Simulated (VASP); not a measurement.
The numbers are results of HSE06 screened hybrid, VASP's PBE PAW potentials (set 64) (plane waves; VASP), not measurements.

VASP input:

### INCAR
```
! general
SYSTEM   = Ga32P31
PREC     = Normal
ENCUT    = 400
LREAL    = Auto
LASPH    = T   ! aspherical one-centre terms
ISYM     = 0
NELECT   = 252.0

! electronic loop
EDIFF    = 1E-5   ! SCF stop (eV)
NELM     = 50
NELMIN   = 4
ALGO     = Normal   ! blocked Davidson
LMAXMIX  = 4

! smearing
ISMEAR   = 0   ! Gaussian
SIGMA    = 0.05   ! width (eV)

! functional
GGA      = PE   ! PBE
LHFCALC  = T
AEXX     = 0.25
HFSCREEN = 0.2   ! 1/Angstrom
PRECFOCK = Fast

! ions
ISIF     = 0

! output
LWAVE    = F
LCHARG   = F
```

**POSCAR**
```
Ga32P31
22.1342180
  0.5000000094   0.0000000000   0.0000000000
  0.0000000000   0.5000000094   0.0000000000
  0.0000000000   0.0000000000   0.5000000094
Ga P
32 31
Direct
  0.4990560198   0.9980223634   0.0043530048
  0.7533716073   0.2444090477   0.9952203695
  0.7498583189   0.0051167834   0.2536362538
  0.0002538558   0.9992759313   0.9998286908
  0.2486628020   0.2502252647   0.0015494995
  0.4980972035   0.5042350660   0.9961785839
  0.7498727882   0.7533576668   0.0027514761
  0.2561719281   0.0050261245   0.2508893860
  0.5326941329   0.2856411803   0.2406658066
  0.7180339414   0.4623536866   0.2398613670
  0.5002405414   0.0067588464   0.4961124071
  0.7192757935   0.2851899075   0.5090035093
  0.7501686897   0.9970286640   0.7461267817
  0.0007967694   0.5007330674   0.0036712169
  0.2502454229   0.7497170917   0.0019326948
  0.9983574432   0.2477428037   0.2521308653
  0.2538481952   0.5007580452   0.2538443864
  0.5010013467   0.7433230084   0.2544938561
  0.9938061343   0.0040038028   0.4987266887
  0.2537877263   0.2489328160   0.4973644716
  0.5318470553   0.4638877911   0.5104752811
  0.7488405061   0.7427175715   0.4958176285
  0.2505202503   0.9989627752   0.7496989726
  0.4978513140   0.2457425704   0.7556139397
  0.7528177640   0.5042933883   0.7557642440
  0.9930971526   0.7458059044   0.2511106821
  0.9960388778   0.5021922738   0.4962999337
  0.2552375634   0.7468268481   0.4973474639
  0.0010673882   0.2499498452   0.7471493887
  0.2484778684   0.5014715241   0.7477138713
  0.4986528636   0.7529582521   0.7468518744
  0.0002952932   0.7493054725   0.7490396508
  0.6269164275   0.1262662538   0.1233210728
  0.8759958529   0.3684666027   0.1213364761
  0.8609615195   0.1401295042   0.3832550336
  0.1245715953   0.1239284186   0.1266177696
  0.3749119027   0.3799275213   0.1216885753
  0.6248247207   0.6236840676   0.1236028431
  0.8737746847   0.8788587691   0.1280596578
  0.3895568706   0.1411083939   0.3659876097
  0.8595328019   0.6092139851   0.3653711388
  0.6232558517   0.1266072345   0.6269032515
  0.8754456195   0.3808537746   0.6285872760
  0.8772356788   0.1210478912   0.8690678656
  0.1258855020   0.6249792123   0.1293115579
  0.3770732387   0.8710467550   0.1297840983
  0.1249681695   0.3748904343   0.3756813924
  0.3897601776   0.6094156305   0.3845284270
  0.6248326525   0.8750558479   0.3757100518
  0.1263565989   0.1240793786   0.6223823158
  0.3746522078   0.3701851729   0.6298898774
  0.6259299612   0.6235754520   0.6280458247
  0.8735336718   0.8701424168   0.6205965736
  0.3728060909   0.1213981178   0.8797766355
  0.6256609706   0.3746070278   0.8757262534
  0.8772301778   0.6287058045   0.8801858764
  0.1247686130   0.8752772619   0.3740648649
  0.1242843093   0.6261852595   0.6210057446
  0.3758665889   0.8786290696   0.6203979466
  0.1245280605   0.3760339634   0.8746202647
  0.3734968801   0.6280582219   0.8706490530
  0.6239877074   0.8757000123   0.8746180588
  0.1252793382   0.8740221598   0.8748673661
```

**KPOINTS**
```
Automatic mesh
0
Gamma
1 1 1
0 0 0
```

POTCAR, in this order: Ga P (PBE.64 set). Program: vasp_gam. Read from the step before: WAVECAR.

Output of the run:

**OSZICAR**
```
       N       E                     dE             d eps       ncg     rms          rms(c)
DAV:   1    -0.328462087067E+03   -0.32846E+03   -0.16946E+01   316   0.109E+01    0.105E+01
DAV:   2    -0.328584650630E+03   -0.12256E+00   -0.55051E-01   346   0.126E+00    0.696E+00
DAV:   3    -0.328551745992E+03    0.32905E-01   -0.28157E-02   354   0.300E-01    0.404E+00
DAV:   4    -0.328537390115E+03    0.14356E-01   -0.84022E-03   360   0.163E-01    0.227E+00
DAV:   5    -0.328532516680E+03    0.48734E-02   -0.26768E-03   360   0.895E-02    0.125E+00
DAV:   6    -0.328530795062E+03    0.17216E-02   -0.67069E-04   354   0.493E-02    0.687E-01
DAV:   7    -0.328530186983E+03    0.60808E-03   -0.21761E-04   346   0.299E-02    0.371E-01
DAV:   8    -0.328529982622E+03    0.20436E-03   -0.79039E-05   354   0.185E-02    0.197E-01
DAV:   9    -0.328529917468E+03    0.65155E-04   -0.26043E-05   258   0.110E-02    0.106E-01
DAV:  10    -0.328529898359E+03    0.19108E-04   -0.11117E-05   192   0.742E-03    0.542E-02
DAV:  11    -0.328529893872E+03    0.44874E-05   -0.42983E-06   186   0.430E-03
   1 F= -.32852989E+03 E0= -.32852989E+03  d E =-.526777E-14
```

File OUTCAR:
```
------------------------ aborting loop because EDIFF is reached ----------------------------------------
  volume of cell :     1355.51
      direct lattice vectors                 reciprocal lattice vectors
    11.067109208  0.000000000  0.000000000     0.090357832  0.000000000  0.000000000
     0.000000000 11.067109208  0.000000000     0.000000000  0.090357832  0.000000000
     0.000000000  0.000000000 11.067109208     0.000000000  0.000000000  0.090357832
  FREE ENERGIE OF THE ION-ELECTRON SYSTEM (eV)
  ---------------------------------------------------
  free  energy   TOTEN  =      -328.5298938719 eV

  energy  without entropy=     -328.5298938719  energy(sigma->0) =     -328.52989387

  exchange ACFDT corr.  =         0.00000000  see jH, gK, PRB 81, 115126
```
(Selected blocks of OUTCAR.)

The run is a single point: its electronic loop converged, and the ions were held fixed, not relaxed with HSE06. The cell is charged, with a uniform compensating background. The supercell is sampled at Γ alone, which is coarse: total energies, pressure and levels can be off, energies of defects by several tenths of an eV.

The cell is a supercell with a defect, built from GaP (zinc blende): vac_P, charge -1. The cell's shape comes from a PBE relaxation. The run is not spin-polarised, so no state with unpaired spins was tried.
